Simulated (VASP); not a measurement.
Given:

```
Pd
1.0
    0.00000     1.92969     1.96907
    1.96907     0.00000     1.96907
    1.96907     1.92969     0.00000
Pd
1
Direct
  0.00000   0.00000   0.00000
```

Computed with PBE GGA, VASP's PBE PAW potentials (set 64) (plane waves; VASP 6.6.1). Numerical set-up: 480 eV cut-off, 14×14×14 Γ-centred mesh, first-order Methfessel-Paxton smearing of 0.10 eV, potentials Pd.

Question: Give the stress tensor in GPa (positive for a compressed cell).

Answer: 
```
3.93  0.00  0.00
0.00  4.69  0.00
0.00  0.00  3.93
```
The pressure is its mean diagonal, 4.18 GPa.

The compound is Pd in the fcc structure. This cell was strained or had an atom moved on purpose.
